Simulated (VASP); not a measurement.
# TcRh3 (Pm-3m) in VASP: notebook

TcRh3 is run at these levels: PBEsol; tasks: single point, relaxation of cell and atoms.

All numbers are computed with VASP 6.6.1; they aren't measurements. Logs are shortened: lines on timing, memory, paths and dates and some standing lists are left out, and cuts for length are marked.

## (1) The cell of the first run

The structure is cubic, space group Pm-3m (No. 221). The conventional cell has a = 3.788 Å, b = 3.788 Å, c = 3.788 Å, α = 90.00°, β = 90.00°, γ = 90.00°. Within 3.5 Å of Rh (site symmetry 4/mmm) lie 8 Rh at 2.68 Å and 4 Tc at 2.68 Å. Within 3.5 Å of Tc (site symmetry m-3m) lie 12 Rh at 2.68 Å.

## (2) Single point, PBEsol

File INCAR:

```
SYSTEM = TcRh3
PREC = Accurate
ENCUT = 520
EDIFF = 1E-7
ISMEAR = -1
SIGMA = 0.1
LREAL = .FALSE.
LASPH = .TRUE.
NELM = 100
ALGO = Normal
ISIF = 2
LWAVE = .FALSE.
LCHARG = .FALSE.
GGA = PS
NBANDS = 37
```

File KPOINTS:

```
regular mesh
0
G
  7 7 7
  0 0 0
```

File POSCAR:

```
TcRh3
1.0
    3.7879246766      0.0000000000      0.0000000000
    0.0000000000      3.7879246766      0.0000000000
    0.0000000000      0.0000000000      3.7879246766
Rh Tc
3 1
Direct
    0.0000000000      0.0000000000      0.0000000000
    0.0000000000      0.5000000000      0.5000000000
    0.5000000000      0.0000000000      0.5000000000
    0.5000000000      0.5000000000      0.0000000000
```

Potentials or basis: VASP PAW PBE potentials, release 64 (Rh_pv, Tc_pv).

Launch:

```sh
> cat potpaw_PBE.64/Rh_pv/POTCAR potpaw_PBE.64/Tc_pv/POTCAR > POTCAR
> mpirun -np 1 vasp_std > vasp.out
```

OUTCAR:

```text
SYSTEM = TcRh3
   PREC = Accurate
   ENCUT = 520
   EDIFF = 1E-7
   ISMEAR = -1
   LREAL = .FALSE.
   LASPH = .TRUE.
   NELM = 100
   ISIF = 2
   GGA = PS

 ion  position               nearest neighbor table
   1  0.000  0.000  0.000-   2 2.68   3 2.68   4 2.68   2 2.68   3 2.68   2 2.68   4 2.68   2 2.68
                             3 2.68   4 2.68   3 2.68   4 2.68
   2  0.000  0.500  0.500-   1 2.68   3 2.68   4 2.68   1 2.68   4 2.68   1 2.68   3 2.68   1 2.68
                             3 2.68   4 2.68   4 2.68   3 2.68
   3  0.500  0.000  0.500-   1 2.68   2 2.68   4 2.68   1 2.68   4 2.68   2 2.68   4 2.68   4 2.68
                             1 2.68   2 2.68   1 2.68   2 2.68
   4  0.500  0.500  0.000-   1 2.68   2 2.68   3 2.68   2 2.68   3 2.68   1 2.68   3 2.68   3 2.68
                             1 2.68   2 2.68   2 2.68   1 2.68

  LATTYP: Found a simple cubic cell.
 ALAT       =     3.7879246766

  Lattice vectors:

 A1 = (   3.7879246766,   0.0000000000,   0.0000000000)
 A2 = (   0.0000000000,   3.7879246766,   0.0000000000)
 A3 = (   0.0000000000,   0.0000000000,   3.7879246766)

Analysis of symmetry for initial positions (statically):
=====================================================================
 Subroutine PRICEL returns:
 Original cell was already a primitive cell.

 Routine SETGRP: Setting up the symmetry group for a
 simple cubic supercell.

 Subroutine GETGRP returns: Found 48 space group operations
 (whereof 16 operations were pure point group operations)
 out of a pool of 48 trial point group operations.

The static configuration has the point symmetry D_4h.
 The point group associated with its full space group is O_h .

Analysis of symmetry for dynamics (positions and initial velocities):
=====================================================================
 Subroutine PRICEL returns:
 Original cell was already a primitive cell.

 Routine SETGRP: Setting up the symmetry group for a
 simple cubic supercell.

 Subroutine GETGRP returns: Found 48 space group operations
 (whereof 16 operations were pure point group operations)
 out of a pool of 48 trial point group operations.

The dynamic configuration has the point symmetry D_4h.
 The point group associated with its full space group is O_h .

 Subroutine INISYM returns: Found 48 space group operations
 (whereof 16 operations are pure point group operations),
 and found     1 'primitive' translations

----------------------------------------------------------------------------------------

                                     Primitive cell

  volume of cell :      54.3506

  direct lattice vectors                    reciprocal lattice vectors
     3.787924677  0.000000000  0.000000000     0.263996802  0.000000000  0.000000000
     0.000000000  3.787924677  0.000000000     0.000000000  0.263996802  0.000000000
     0.000000000  0.000000000  3.787924677     0.000000000  0.000000000  0.263996802

  length of vectors
     3.787924677  3.787924677  3.787924677     0.263996802  0.263996802  0.263996802

  position of ions in fractional coordinates (direct lattice)
     0.000000000  0.000000000  0.000000000
     0.000000000  0.500000000  0.500000000
     0.500000000  0.000000000  0.500000000
     0.500000000  0.500000000  0.000000000

  ion indices of the primitive-cell ions
   primitive index   ion index
                 1           1
                 2           2
                 3           3
                 4           4

----------------------------------------------------------------------------------------

 KPOINTS: regular mesh

Automatic generation of k-mesh.
 Grid dimensions read from file:
 generate k-points for:    7    7    7

 Generating k-lattice:

  Cartesian coordinates                     Fractional coordinates (reciprocal lattice)
     0.037713829  0.000000000  0.000000000     0.142857143  0.000000000  0.000000000
     0.000000000  0.037713829  0.000000000     0.000000000  0.142857143  0.000000000
     0.000000000  0.000000000  0.037713829     0.000000000  0.000000000  0.142857143

  Length of vectors
     0.037713829  0.037713829  0.037713829

  Shift w.r.t. Gamma in fractional coordinates (k-lattice)
     0.000000000  0.000000000  0.000000000

 Subroutine IBZKPT returns following result:
 ===========================================

 Found     20 irreducible k-points:

 Following reciprocal coordinates:
            Coordinates               Weight
  0.000000  0.000000  0.000000      1.000000
  0.142857  0.000000  0.000000      6.000000
  0.285714  0.000000  0.000000      6.000000
  0.428571  0.000000  0.000000      6.000000
  0.142857  0.142857  0.000000     12.000000
  0.285714  0.142857  0.000000     24.000000
[... 12 lines left out ...]
  0.428571  0.428571  0.285714     24.000000
  0.428571  0.428571  0.428571      8.000000
   k-points           NKPTS =     20   k-points in BZ     NKDIM =     20   number of bands    NBANDS=     37
   number of dos      NEDOS =    301   number of ions     NIONS =      4
   total plane-waves  NPLWV =  21952
   dimension x,y,z NGX =    28 NGY =   28 NGZ =   28
   dimension x,y,z NGXF=    56 NGYF=   56 NGZF=   56
   ions per type =               3   1
   NGX,Y,Z   is equivalent  to a cutoff of  12.29, 12.29, 12.29 a.u.
   NGXF,Y,Z  is equivalent  to a cutoff of  24.58, 24.58, 24.58 a.u.
 SYSTEM =  TcRh3
   PREC   = accura    normal or accurate (medium, high low for compatibility)
   ISTART =      0    job   : 0-new  1-cont  2-samecut
   ICHARG =      2    charge: 1-file 2-atom 10-const
   ISPIN  =      1    spin polarized calculation?
   LNONCOLLINEAR =      F non collinear calculations
   LSORBIT =      F    spin-orbit coupling
   LASPH  =      T    aspherical Exc in radial PAW
   ENCUT  =  520.0 eV  38.22 Ry    6.18 a.u.   7.04  7.04  7.04*2*pi/ulx,y,z
   NELM   =    100;   NELMIN=  2; NELMDL= -5     # of ELM steps
   EDIFF  = 0.1E-06   stopping-criterion for ELM
   LREAL  =      F    real-space projection
   EDIFFG = 0.1E-05   stopping-criterion for IOM
   NSW    =      0    number of steps for IOM
   IBRION =     -1    ionic relax: 0-MD 1-quasi-New 2-CG
   NFREE  =      0    steps in history (QN), initial steepest desc. (CG)
   ISIF   =      2    stress and relaxation
   ISYM   =      2    0-nonsym 1-usesym 2-fastsym
   POTIM  = 0.5000    time-step for ionic-motion
   TEBEG  =    0.0;   TEEND  =   0.0 temperature during run
   PSTRESS=    0.0 pullay stress
   NELECT =      58.0000    total number of electrons
   NUPDOWN=      -1.0000    fix difference up-down
   EMIN   =  10.00;   EMAX   =-10.00  energy-range for DOS
   EFERMI =   0.00;   METHOD = LEGACY
   ISMEAR =    -1;   SIGMA  =   0.10  broadening in eV -4-tet -1-fermi 0-gaus
   EFERMI_NEDOS =   21; number of points for ismear=-14 and -15
   IALGO  =     38    algorithm
   IMIX   =      4    mixing-type and parameters
     AMIX     =   0.40;   BMIX     =  1.00
     AMIX_MAG =   1.60;   BMIX_MAG =  1.00
  volume/ion in A,a.u.               =      13.59        91.69
  Fermi-wavevector in a.u.,A,eV,Ry     =   1.672949  3.161416 38.079441  2.798760
  Thomas-Fermi vector in A             =   2.758007
   LORBIT       =      0    0 simple, 1 ext, 2 COOP (PROOUT), +10 PAW based schemes
   GGA     = PS    functional components
   LHFCALC =     F    Hartree Fock is set to
   AEXX    =    0.0000 exact exchange contribution
   IVDW    =     0    specifies the selected vdW correction
   LEPSILON=     F    determine dielectric tensor
   LRPA    =     F    only Hartree local field effects (RPA)
 non-spin polarized calculation
  energy-cutoff  :      520.00
  volume of cell :       54.35
 maximum number of plane-waves:      1474
   NGX = 15   NGY = 15   NGZ = 15

 number of electron      58.0000047 magnetization

 Free energy of the ion-electron system (eV)
  ---------------------------------------------------
  ext. energy  EPLUGINS =         0.00000000
  ---------------------------------------------------
  free energy    TOTEN  =       -35.95384260 eV

  energy without entropy =      -35.78856162  energy(sigma->0) =      -35.87120211

 E-fermi :  12.5567     XC(G=0): -14.2905

 val. band max:       12.5536448112   @ k =   0.4286   0.4286   0.4286
 cond. band min:      12.5594988536   @ k =   0.1429   0.1429   0.0000
 fundamental gap:      0.0058540424
 Fermi energy:        12.5566791902

 k-point     1 :       0.0000    0.0000    0.0000
  band No.  band energies     occupation
      1     -34.5449      2.00000
      2     -34.5449      2.00000
      3     -34.5449      2.00000
      4     -34.2422      2.00000
      5     -34.2422      2.00000
      6     -34.2422      2.00000
[... 29 lines left out ...]
     36      15.7799      0.00000
     37      25.2398      0.00000

 k-point     2 :       0.1429    0.0000    0.0000
  band No.  band energies     occupation
      1     -34.5296      2.00000
      2     -34.5296      2.00000
      3     -34.5205      2.00000
      4     -34.2469      2.00000
      5     -34.2469      2.00000
      6     -34.2438      2.00000
[... 29 lines left out ...]
     36      17.2948      0.00000
     37      24.4916      0.00000

 k-point     3 :       0.2857    0.0000    0.0000
  band No.  band energies     occupation
      1     -34.4897      2.00000
      2     -34.4897      2.00000
      3     -34.4525      2.00000
      4     -34.2629      2.00000
      5     -34.2629      2.00000
      6     -34.2474      2.00000
[... 29 lines left out ...]
     36      19.4089      0.00000
     37      23.7986      0.00000

 k-point     4 :       0.4286    0.0000    0.0000
  band No.  band energies     occupation
      1     -34.4471      2.00000
      2     -34.4471      2.00000
      3     -34.3611      2.00000
      4     -34.2866      2.00000
      5     -34.2866      2.00000
      6     -34.2502      2.00000
[... 29 lines left out ...]
     36      21.4978      0.00000
     37      23.3480      0.00000
[... 523 lines left out ...]
      1     -34.5752      2.00000
      2     -34.4690      2.00000
      3     -34.4665      2.00000
      4     -34.4161      2.00000
      5     -34.2014      2.00000
      6     -34.1378      2.00000
[... 29 lines left out ...]
     36      17.5707      0.00000
     37      21.5004      0.00000

 k-point    19 :       0.4286    0.4286    0.2857
  band No.  band energies     occupation
      1     -34.6013      2.00000
      2     -34.5126      2.00000
      3     -34.4739      2.00000
      4     -34.4683      2.00000
      5     -34.1357      2.00000
      6     -34.1219      2.00000
[... 29 lines left out ...]
     36      16.5595      0.00000
     37      21.7524      0.00000

 k-point    20 :       0.4286    0.4286    0.4286
  band No.  band energies     occupation
      1     -34.6495      2.00000
      2     -34.5185      2.00000
      3     -34.5185      2.00000
      4     -34.5182      2.00000
      5     -34.0800      2.00000
      6     -34.0800      2.00000
[... 29 lines left out ...]
     36      15.0018      0.00000
     37      21.7939      0.00000

------------------------ aborting loop because EDIFF is reached ----------------------------------------

  FORCE on cell =-STRESS in cart. coord.  units (eV):
  Direction    XX          YY          ZZ          XY          YZ          ZX
  --------------------------------------------------------------------------------------
  -------------------------------------------------------------------------------------
  Total       -0.0792045     -0.0792045     -0.0792045     -0.0000000      0.0000000     -0.0000000
  in kB       -2.3348355     -2.3348355     -2.3348355     -0.0000000      0.0000000     -0.0000000
  external PRESSURE =      -2.3348355 kB  Pullay stress =       0.0000000 kB

 VOLUME and BASIS-vectors are now :
 -----------------------------------------------------------------------------
  energy-cutoff  :      520.00
  volume of cell :       54.35
      direct lattice vectors                 reciprocal lattice vectors
     3.787924677  0.000000000  0.000000000     0.263996802  0.000000000  0.000000000
     0.000000000  3.787924677  0.000000000     0.000000000  0.263996802  0.000000000
     0.000000000  0.000000000  3.787924677     0.000000000  0.000000000  0.263996802

 POSITION                                       TOTAL-FORCE (eV/Angst)
 -----------------------------------------------------------------------------------
      0.00000      0.00000      0.00000         0.000000      0.000000      0.000000
      0.00000      1.89396      1.89396         0.000000      0.000000      0.000000
      1.89396      0.00000      1.89396         0.000000      0.000000      0.000000
      1.89396      1.89396      0.00000         0.000000      0.000000      0.000000
 -----------------------------------------------------------------------------------
    total drift:                                0.000000      0.000000      0.000000

  FREE ENERGIE OF THE ION-ELECTRON SYSTEM (eV)
  ---------------------------------------------------
  free  energy   TOTEN  =       -35.9538425969 eV

  energy  without entropy=      -35.7885616177  energy(sigma->0) =      -35.87120211
```

It took 64 s on 1 thread of Intel Xeon 8259CL, shared host; peak memory 0.17 GiB.

What came out:

| Item | Value |
| --- | --- |
| Free energy | -35.9538 eV |
| Pressure | -0.2 GPa |
| Band gap on the k mesh | zero (bands 29 and 30 overlap by 1.99 eV) |

Caveat: the PAW data sets were made with another functional, which shifts forces and pressure a little.

(Part 1 of 2 ends here.)
